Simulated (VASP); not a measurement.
A convergence study with VASP on AgBr (space group no. 225 when undisturbed): a few settings are varied, all else stays as given below, so the limit is that of these other settings. One atom is moved off its site, so that forces are finite.

```
CELL_PARAMETERS angstrom
      0.00000     2.89365     2.89365
      2.89365     0.00000     2.89365
      2.89365     2.89365     0.00000
ATOMIC_POSITIONS crystal
  Ag 0.00864 0.00864 0.99136
  Br 0.50000 0.50000 0.50000
```

Method: PBE GGA, VASP's PBE PAW potentials (set 64) (plane waves; VASP 6.6.1). The last row used: 300 eV cut-off, 7×7×7 Γ-centred mesh, Fermi-Dirac smearing of 0.020 eV, potentials Ag Br. E is the energy extrapolated to zero smearing, the mean of the free energy and the energy without the entropy term.

```csv
setting,E (eV/atom),pressure (GPa),irreducible k-points
SIGMA = 1.0,?,?,40
SIGMA = 0.5,-2.4685,1.30,40
SIGMA = 0.2,?,?,40
SIGMA = 0.1,-2.4991,1.04,40
SIGMA = 0.02,-2.4992,1.04,40
```

Task: Fill in the missing entries.

Result: 
- SIGMA = 0.2, E (eV/atom): -2.4985
- SIGMA = 0.2, pressure (GPa): 1.05
- SIGMA = 1.0, E (eV/atom): -2.2829
- SIGMA = 1.0, pressure (GPa): 3.82

Left out are rungs that failed or repeat a setting and relaxations that didn't move; long series are thinned to 24 rows.

The structure is a typed AgBr crystal (space group no. 225). The cell was not relaxed at this level, it is distorted from the ideal structure.
